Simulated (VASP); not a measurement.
# LaAlB (LaAlB in the AlB2 type) (P-6m2) in VASP: a series of runs, part 2 of 2

VASP 6.6.1. Earlier steps stand in the parts before.

## (3) Single point, PBE

File INCAR:

```
SYSTEM = LaAlB
PREC = Accurate
ENCUT = 520
EDIFF = 1E-7
ISMEAR = 0
SIGMA = 0.1
LREAL = .False.
LASPH = .True.
NELM = 80
ALGO = Normal
ISIF = 2
LWAVE = .False.
LCHARG = .False.
GGA = PE
NBANDS = 16
```

File KPOINTS:

```
Automatic mesh
0
Gamma
  9 9 8
  0 0 0
```

File POSCAR:

```
LaAlB
1.0
    3.8724843896      0.0000000000      0.0000000000
   -1.9362421948      3.3536698571      0.0000000000
    0.0000000000      0.0000000000      4.4632649525
La B Al
1 1 1
Direct
    0.0000000000      0.0000000000      0.0000000000
    0.3333333333      0.6666666667      0.5000000000
    0.6666666667      0.3333333333      0.5000000000
```

Potentials or basis: VASP PAW PBE potentials, release 64 (La, B, Al).

On the command line:

```bash
cat potpaw_PBE.64/La/POTCAR potpaw_PBE.64/B/POTCAR potpaw_PBE.64/Al/POTCAR > POTCAR
mpirun -np 1 vasp_std > vasp.out
```

OUTCAR:

```text
SYSTEM = LaAlB
   PREC = Accurate
   ENCUT = 520
   EDIFF = 1E-7
   ISMEAR = 0
   LREAL = .False.
   LASPH = .True.
   NELM = 80
   ISIF = 2
   GGA = PE

 ion  position               nearest neighbor table
   1  0.000  0.000  0.000-   3 3.16   3 3.16   3 3.16   3 3.16   3 3.16   3 3.16
   2  0.333  0.667  0.500-   3 2.24   3 2.24   3 2.24
   3  0.667  0.333  0.500-   2 2.24   2 2.24   2 2.24   1 3.16   1 3.16   1 3.16   1 3.16   1 3.16
                             1 3.16

  LATTYP: Found a hexagonal cell.
 ALAT       =     3.8724843896
 C/A-ratio  =     1.1525585395

  Lattice vectors:

 A1 = (   3.8724843896,   0.0000000000,   0.0000000000)
 A2 = (  -1.9362421948,   3.3536698571,   0.0000000000)
 A3 = (   0.0000000000,   0.0000000000,   4.4632649525)

Analysis of symmetry for initial positions (statically):
=====================================================================
 Subroutine PRICEL returns:
 Original cell was already a primitive cell.

 Routine SETGRP: Setting up the symmetry group for a
 hexagonal supercell.

 Subroutine GETGRP returns: Found 12 space group operations
 (whereof 12 operations were pure point group operations)
 out of a pool of 24 trial point group operations.

The static configuration has the point symmetry D_3h.

Analysis of symmetry for dynamics (positions and initial velocities):
=====================================================================
 Subroutine PRICEL returns:
 Original cell was already a primitive cell.

 Routine SETGRP: Setting up the symmetry group for a
 hexagonal supercell.

 Subroutine GETGRP returns: Found 12 space group operations
 (whereof 12 operations were pure point group operations)
 out of a pool of 24 trial point group operations.

The dynamic configuration has the point symmetry D_3h.

 Subroutine INISYM returns: Found 12 space group operations
 (whereof 12 operations are pure point group operations),
 and found     1 'primitive' translations

----------------------------------------------------------------------------------------

                                     Primitive cell

  volume of cell :      57.9646

  direct lattice vectors                    reciprocal lattice vectors
     3.872484390  0.000000000  0.000000000     0.258232158  0.149090406  0.000000000
    -1.936242195  3.353669857  0.000000000     0.000000000  0.298180812  0.000000000
     0.000000000  0.000000000  4.463264953     0.000000000  0.000000000  0.224051229

  length of vectors
     3.872484390  3.872484390  4.463264953     0.298180812  0.298180812  0.224051229

  position of ions in fractional coordinates (direct lattice)
     0.000000000  0.000000000  0.000000000
     0.333333333  0.666666667  0.500000000
     0.666666667  0.333333333  0.500000000

  ion indices of the primitive-cell ions
   primitive index   ion index
                 1           1
                 2           2
                 3           3

----------------------------------------------------------------------------------------

 KPOINTS: Automatic mesh

Automatic generation of k-mesh.
 Grid dimensions read from file:
 generate k-points for:    9    9    8

 Generating k-lattice:

  Cartesian coordinates                     Fractional coordinates (reciprocal lattice)
     0.028692462  0.016565601  0.000000000     0.111111111  0.000000000  0.000000000
     0.000000000  0.033131201  0.000000000     0.000000000  0.111111111  0.000000000
     0.000000000  0.000000000  0.028006404     0.000000000  0.000000000  0.125000000

  Length of vectors
     0.033131201  0.033131201  0.028006404

  Shift w.r.t. Gamma in fractional coordinates (k-lattice)
     0.000000000  0.000000000  0.000000000

 Subroutine IBZKPT returns following result:
 ===========================================

 Found     60 irreducible k-points:

 Following reciprocal coordinates:
            Coordinates               Weight
  0.000000  0.000000  0.000000      1.000000
  0.111111  0.000000  0.000000      6.000000
  0.222222 -0.000000  0.000000      6.000000
  0.333333  0.000000  0.000000      6.000000
  0.444444 -0.000000  0.000000      6.000000
  0.111111  0.111111  0.000000      6.000000
[... 16 lines left out ...]
  0.333333  0.222222  0.125000     24.000000
  0.333333  0.333333  0.125000      4.000000
 [... further k-points ...]
   k-points           NKPTS =     60   k-points in BZ     NKDIM =     60   number of bands    NBANDS=     16
   number of dos      NEDOS =    301   number of ions     NIONS =      3
   total plane-waves  NPLWV =  32400
   dimension x,y,z NGX =    30 NGY =   30 NGZ =   36
   dimension x,y,z NGXF=    60 NGYF=   60 NGZF=   72
   ions per type =               1   1   1
   NGX,Y,Z   is equivalent  to a cutoff of  12.88, 12.88, 13.41 a.u.
   NGXF,Y,Z  is equivalent  to a cutoff of  25.76, 25.76, 26.82 a.u.
 SYSTEM =  LaAlB
   PREC   = accura    normal or accurate (medium, high low for compatibility)
   ISTART =      0    job   : 0-new  1-cont  2-samecut
   ICHARG =      2    charge: 1-file 2-atom 10-const
   ISPIN  =      1    spin polarized calculation?
   LNONCOLLINEAR =      F non collinear calculations
   LSORBIT =      F    spin-orbit coupling
   LASPH  =      T    aspherical Exc in radial PAW
   ENCUT  =  520.0 eV  38.22 Ry    6.18 a.u.   7.20  7.20  8.30*2*pi/ulx,y,z
   NELM   =     80;   NELMIN=  2; NELMDL= -5     # of ELM steps
   EDIFF  = 0.1E-06   stopping-criterion for ELM
   LREAL  =      F    real-space projection
   EDIFFG = 0.1E-05   stopping-criterion for IOM
   NSW    =      0    number of steps for IOM
   IBRION =     -1    ionic relax: 0-MD 1-quasi-New 2-CG
   NFREE  =      0    steps in history (QN), initial steepest desc. (CG)
   ISIF   =      2    stress and relaxation
   ISYM   =      2    0-nonsym 1-usesym 2-fastsym
   POTIM  = 0.5000    time-step for ionic-motion
   TEBEG  =    0.0;   TEEND  =   0.0 temperature during run
   PSTRESS=    0.0 pullay stress
   NELECT =      17.0000    total number of electrons
   NUPDOWN=      -1.0000    fix difference up-down
   EMIN   =  10.00;   EMAX   =-10.00  energy-range for DOS
   EFERMI =   0.00;   METHOD = LEGACY
   ISMEAR =     0;   SIGMA  =   0.10  broadening in eV -4-tet -1-fermi 0-gaus
   EFERMI_NEDOS =   21; number of points for ismear=-14 and -15
   IALGO  =     38    algorithm
   IMIX   =      4    mixing-type and parameters
     AMIX     =   0.40;   BMIX     =  1.00
     AMIX_MAG =   1.60;   BMIX_MAG =  1.00
  volume/ion in A,a.u.               =      19.32       130.39
  Fermi-wavevector in a.u.,A,eV,Ry     =   1.087686  2.055429 16.096523  1.183061
  Thomas-Fermi vector in A             =   2.223851
   LORBIT       =      0    0 simple, 1 ext, 2 COOP (PROOUT), +10 PAW based schemes
   GGA     = PE    functional components
   LHFCALC =     F    Hartree Fock is set to
   AEXX    =    0.0000 exact exchange contribution
   IVDW    =     0    specifies the selected vdW correction
   LEPSILON=     F    determine dielectric tensor
   LRPA    =     F    only Hartree local field effects (RPA)
 non-spin polarized calculation
 Gauss-broadening in eV      SIGMA  =   0.10
  energy-cutoff  :      520.00
  volume of cell :       57.96
 maximum number of plane-waves:      1577
 NGX is ok and might be reduce to    30
   NGX = 15   NGY = 15   NGZ = 17

 number of electron      17.0000001 magnetization

 Free energy of the ion-electron system (eV)
  ---------------------------------------------------
  ext. energy  EPLUGINS =         0.00000000
  ---------------------------------------------------
  free energy    TOTEN  =       -16.07750301 eV

  energy without entropy =      -16.06123690  energy(sigma->0) =      -16.06936996

 E-fermi :   7.3715     XC(G=0): -10.2621

 val. band max:        7.3698375032   @ k =   0.3333   0.2222   0.1250
 cond. band min:       7.3838889661   @ k =   0.3333   0.0000   0.5000
 fundamental gap:      0.0140514629
 Fermi energy:         7.3715121298

 k-point     1 :       0.0000    0.0000    0.0000
  band No.  band energies     occupation
      1     -24.6483      2.00000
      2      -8.4593      2.00000
      3      -7.9733      2.00000
      4      -7.9733      2.00000
      5      -1.1288      2.00000
      6       6.6640      2.00000
[... 433 lines left out ...]
      3      -8.6027      2.00000
      4      -8.2921      2.00000
      5       1.7336      2.00000
      6       3.0009      2.00000
[... 8 lines left out ...]
     15      10.3447      0.00000
     16      10.3592      0.00000

 [... further k-points ...]

------------------------ aborting loop because EDIFF is reached ----------------------------------------

  FORCE on cell =-STRESS in cart. coord.  units (eV):
  Direction    XX          YY          ZZ          XY          YZ          ZX
  --------------------------------------------------------------------------------------
  -------------------------------------------------------------------------------------
  Total       -0.0034833     -0.0034833     -0.0271357      0.0000000      0.0000000      0.0000000
  in kB       -0.0962814     -0.0962814     -0.7500467      0.0000000      0.0000000      0.0000000
  external PRESSURE =      -0.3142032 kB  Pullay stress =       0.0000000 kB

 VOLUME and BASIS-vectors are now :
 -----------------------------------------------------------------------------
  energy-cutoff  :      520.00
  volume of cell :       57.96
      direct lattice vectors                 reciprocal lattice vectors
     3.872484390  0.000000000  0.000000000     0.258232158  0.149090406  0.000000000
    -1.936242195  3.353669857  0.000000000     0.000000000  0.298180812  0.000000000
     0.000000000  0.000000000  4.463264953     0.000000000  0.000000000  0.224051229

 POSITION                                       TOTAL-FORCE (eV/Angst)
 -----------------------------------------------------------------------------------
      0.00000      0.00000      0.00000        -0.000000      0.000000      0.000000
     -0.00000      2.23578      2.23163        -0.000000     -0.000000      0.000000
      1.93624      1.11789      2.23163         0.000000      0.000000      0.000000
 -----------------------------------------------------------------------------------
    total drift:                                0.000000     -0.000000     -0.000000

  FREE ENERGIE OF THE ION-ELECTRON SYSTEM (eV)
  ---------------------------------------------------
  free  energy   TOTEN  =       -16.0775030132 eV

  energy  without entropy=      -16.0612369042  energy(sigma->0) =      -16.06936996
```

stdout:

```text
POSCAR found type information on POSCAR LaB Al
 POSCAR found :  3 types and       3 ions
 scaLAPACK will be used
 LDA part: xc-table for (Slater+PW92), standard interpolation
 POSCAR, INCAR and KPOINTS ok, starting setup
 FFT: planning ... GRIDC
 FFT: planning ... GRID_SOFT
 FFT: planning ... GRID
 WAVECAR not read
 entering main loop
```

It took 64 s on 1 thread of Intel Xeon Platinum 8488C (Sapphire Rapids), shared host; peak memory 0.23 GiB.

Results:

* Free energy: -16.0775 eV
* Pressure: 0.0 GPa
* Band gap on the k mesh: zero (an odd number of electrons rules out a gap without spin polarisation)

Levels at points of the mesh, in eV from the Fermi level:
```
           k point  band 5  band 6  band 7  band 8  band 9  band 10  band 11  band 12  band 13  band 14
(0.00, 0.00, 0.00)   -8.50   -0.71   -0.43   -0.43   -0.34     1.64     2.41     2.41     2.62     2.62
(0.00, 0.00, 0.50)   -7.13   -3.37    0.08    0.08    1.88     1.98     1.98     2.00     2.00     2.36
```

Caveat: spin-orbit coupling is left out, which moves the levels of the heavy elements.

## (4) Relaxation of cell and atoms, PBE

File INCAR:

```
SYSTEM = LaAlB
  PREC = Accurate
  ENCUT = 600
  EDIFF = 1E-6
  ISMEAR = 1
  SIGMA = 0.2
  LREAL = .False.
  LASPH = .True.
  NELM = 100
  ALGO = Fast
  ISIF = 3
  LWAVE = .False.
  LCHARG = .False.
  GGA = PE
  IBRION = 2
  NSW = 80
  EDIFFG = -0.001
```

File KPOINTS:

```
Automatic mesh
0
Gamma
  9 9 6
  0 0 0
```

POSCAR is that of step 3.

On the command line:

```bash
cat potpaw_PBE.64/La/POTCAR potpaw_PBE.64/B/POTCAR potpaw_PBE.64/Al/POTCAR > POTCAR
mpirun -np 1 vasp_std > vasp.out
```

Wall time 2 min (1 thread of Intel Xeon Platinum 8488C (Sapphire Rapids), shared host); peak memory 0.24 GiB.

The run converged. Its results:

* Free energy: -16.0775 eV
* Relaxed volume: 19.34 Å³/atom
* Relaxed cell: a = 3.872 Å, b = 3.872 Å, c = 4.469 Å, α = 90.00°, β = 90.00°, γ = 120.00°
* Space group after relaxing (to 0.1 Å): P-6m2 (No. 187)
* Energy gained by relaxing: 0.0 meV/atom
* Ionic steps: 7
* Pressure after relaxing: 0.0 GPa
* Band gap on the k mesh: zero (an odd number of electrons rules out a gap without spin polarisation)

Final structure:
```yaml
crystal:
  lattice:
    - [3.87150, 0.00000, 0.00000]
    - [-1.93575, 3.35282, 0.00000]
    - [0.00000, 0.00000, 4.46896]
  atoms:
    - { symbol: La, position: [0.00000, 0.00000, 0.00000] }
    - { symbol: B, position: [0.33333, 0.66667, 0.50000] }
    - { symbol: Al, position: [0.66667, 0.33333, 0.50000] }
```

Levels at points of the mesh, in eV from the Fermi level:
| k point | band 5 | band 6 | band 7 | band 8 | band 9 | band 10 | band 11 | band 12 |
| --- | --- | --- | --- | --- | --- | --- | --- | --- |
| (0.00, 0.00, 0.00) | -8.48 | -0.69 | -0.41 | -0.41 | -0.32 | 1.66 | 2.43 | 2.43 |
| (0.00, 0.00, 0.50) | -7.11 | -3.35 | 0.11 | 0.11 | 1.89 | 1.99 | 2.02 | 2.02 |

Caveat: spin-orbit coupling is left out, which moves the levels of the heavy elements.

## (5) Relaxation of cell and atoms, PBE

This run uses another cell than the first one, of 20.19 Å³/atom.

File INCAR:

```
  PREC = Accurate
  ENCUT = 600
  EDIFF = 1E-6
  ISMEAR = 0
  SIGMA = 0.1
  LREAL = False
  LASPH = True
  NELM = 60
  ALGO = Normal
  ISIF = 3
  LWAVE = False
  LCHARG = False
  GGA = PE
  IBRION = 2
  NSW = 100
  EDIFFG = -0.005
```

File KPOINTS:

```
Automatic mesh
0
Gamma
  9 9 8
```

File POSCAR:

```
LaAlB
1.0
    4.0538000000      0.0000000000      0.0000000000
   -2.0269000000      3.5106900000      0.0000000000
    0.0000000000      0.0000000000      4.2564900000
La B Al
1 1 1
Direct
    0.0000000000      0.0000000000      0.0000000000
    0.3333333300      0.6666666700      0.5000000000
    0.6666666700      0.3333333300      0.5000000000
```

On the command line:

```bash
cat potpaw_PBE.64/La/POTCAR potpaw_PBE.64/B/POTCAR potpaw_PBE.64/Al/POTCAR > POTCAR
mpirun -np 1 vasp_std > vasp.out
```

It took 3 min on 1 thread of Intel Xeon Platinum 8488C (Sapphire Rapids), shared host; peak memory 0.26 GiB.

The run converged. Its results:

| Quantity | Value |
| --- | --- |
| Free energy | -16.0789 eV |
| Relaxed volume | 19.31 Å³/atom |
| Relaxed cell | a = 3.873 Å, b = 3.873 Å, c = 4.461 Å, α = 90.00°, β = 90.00°, γ = 120.00° |
| Space group after relaxing (to 0.1 Å) | P-6m2 (No. 187) |
| Energy gained by relaxing | 49.5 meV/atom |
| Ionic steps | 12 |
| Pressure after relaxing | 0.0 GPa |
| Band gap on the k mesh | zero (an odd number of electrons rules out a gap without spin polarisation) |

Step by step:
```tsv
step	energy change (eV)	largest force (eV/Å)	pressure (GPa)	volume (Å³)
1	0.0000	0.0000	-3.73	60.58
2	-0.1258	0.0000	1.99	56.48
3	-0.1258	0.0000	2.05	56.43
4	-0.1482	0.0000	0.27	57.73
5	-0.1484	0.0000	0.12	57.86
6	-0.1484	0.0000	0.17	57.83
7	-0.1484	0.0000	-0.05	57.96
8	-0.1484	0.0000	0.02	57.92
9	-0.1484	0.0000	0.02	57.91
10	-0.1484	0.0000	0.04	57.91
11	-0.1484	0.0000	0.03	57.91
12	-0.1484	0.0000	0.00	57.94
```

Final structure:
```xyz
3
Lattice="3.8727 0.0000 0.0000 -1.9364 3.3539 0.0000 0.0000 0.0000 4.4605" Properties=species:S:1:pos:R:3 pbc="T T T"
La   -1.9364    3.3539    4.4605
B     0.0000    2.2359    2.2303
Al    1.9364    1.1180    2.2303
```

Levels at points of the mesh, in eV from the Fermi level:
```tsv
k point	band 6	band 7	band 8	band 9	band 10	band 11	band 12
(0.00, 0.00, 0.00)	-0.71	-0.44	-0.44	-0.33	1.64	2.41	2.41
(0.00, 0.00, 0.50)	-3.37	0.08	0.08	1.88	1.98	1.99	1.99
```

Caveat: spin-orbit coupling is left out, which moves the levels of the heavy elements.

## (6) Overview

| task | cell | k mesh | cutoff (eV) | smearing | gap on the mesh (eV) | pressure (GPa) | relaxed volume (Å³/atom) |
| --- | --- | --- | --- | --- | --- | --- | --- |
| single point | a = 3.871, b = 3.871, c = 4.473 Å, angles 90.0, 90.0, 120.0°, 3 atoms | 9 × 9 × 6 | 520 | methfessel-paxton 0.2 eV | none | -0.1 | - |
| single point | a = 3.872, b = 3.872, c = 4.463 Å, angles 90.0, 90.0, 120.0°, 3 atoms | 9 × 9 × 8 | 520 | gaussian 0.1 eV | none | 0.0 | - |
| relaxation of cell and atoms | relaxed from a = 3.872, b = 3.872, c = 4.463 Å, angles 90.0, 90.0, 120.0°, 3 atoms | 9 × 9 × 6 | 600 | methfessel-paxton 0.2 eV | none | 0.0 | 19.34 |
| relaxation of cell and atoms | relaxed from a = 4.054, b = 4.054, c = 4.256 Å, angles 90.0, 90.0, 120.0°, 3 atoms | 9 × 9 × 8 | 600 | gaussian 0.1 eV | none | 0.0 | 19.31 |

Alike in all rows: level PBE; potentials or basis VASP PAW PBE potentials, release 64 (La, B, Al); no spin polarisation.

Caveats: spin-orbit coupling is left out, which moves the levels of the heavy elements.

Absolute energies hang on the potentials; compare differences alone.
